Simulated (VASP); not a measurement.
Input:

```
CELL_PARAMETERS angstrom
      3.36635     0.00000     0.00000
      0.00000     3.36635     0.00000
      0.00000     0.00000    11.10773
ATOMIC_POSITIONS crystal
  Gd 0.00000 0.50000 0.00000
  Gd 0.50000 0.00000 0.50000
  Bi 0.00000 0.00000 0.25000
  Bi 0.00000 0.00000 0.75000
```

Method: PBEsol GGA, VASP's PBE PAW potentials (set 64) (plane waves; VASP). Run with 480 eV cut-off, 8×8×4 Γ-centred mesh, first-order Methfessel-Paxton smearing of 0.10 eV, potentials Gd_3 Bi_d.

The 4f electrons are frozen in the core of the lanthanide potential, so 4f levels, which can set the real gap, and their magnetism are missing.

Each row applies one change to this cell, which was relaxed at other settings and keeps the small stress of the first row; at a fixed cut-off the stress holds a Pulay part, so it need not integrate to ΔE exactly. Stress is in GPa, positive when the cell is compressed.

```csv
change,ΔE (meV/atom),σxx,σyy,σzz,"largest shear component, with its sign (GPa)",largest force (eV/Å)
none,0.0,0.17,0.17,-0.12,0.00,0.000
biaxial strain of +2.0 % in the yz plane,10.3,-0.39,-2.11,-3.02,0.00,0.060
isotropic strain of +3.0 %,?,?,?,?,?,?
uniaxial strain of +3.0 % along x,6.2,-2.16,0.15,-1.14,0.00,0.104
atom 3 (Bi) moved by -0.150 Å along x,-0.7,0.23,0.13,-0.13,-0.55,0.124
biaxial strain of +3.0 % in the xz plane,22.7,-3.08,-0.59,-4.26,0.00,0.080
biaxial strain of +1.5 % in the xz plane,?,?,?,?,?,?
```

Task: Complete the blanks.

Result: 
- isotropic strain of +3.0 %, ΔE (meV/atom): 34.5
- isotropic strain of +3.0 %, σxx: -3.00
- isotropic strain of +3.0 %, σyy: -3.00
- isotropic strain of +3.0 %, σzz: -4.81
- isotropic strain of +3.0 %, largest shear component, with its sign (GPa): 0.00
- isotropic strain of +3.0 %, largest force (eV/Å): 0.000
- biaxial strain of +1.5 % in the xz plane, ΔE (meV/atom): 5.8
- biaxial strain of +1.5 % in the xz plane, σxx: -1.59
- biaxial strain of +1.5 % in the xz plane, σyy: -0.27
- biaxial strain of +1.5 % in the xz plane, σzz: -2.35
- biaxial strain of +1.5 % in the xz plane, largest shear component, with its sign (GPa): 0.00
- biaxial strain of +1.5 % in the xz plane, largest force (eV/Å): 0.048

Failed runs are left out, and for metals the shear rows, which the mesh's noise covers.

The structure was generated: GdBi was put into the PtS type (P4_2/mmc), which need not be its known phase. Symmetry holds the unchanged cell at zero force, but it is no energy minimum: moving one Bi atom along x lowers the energy.
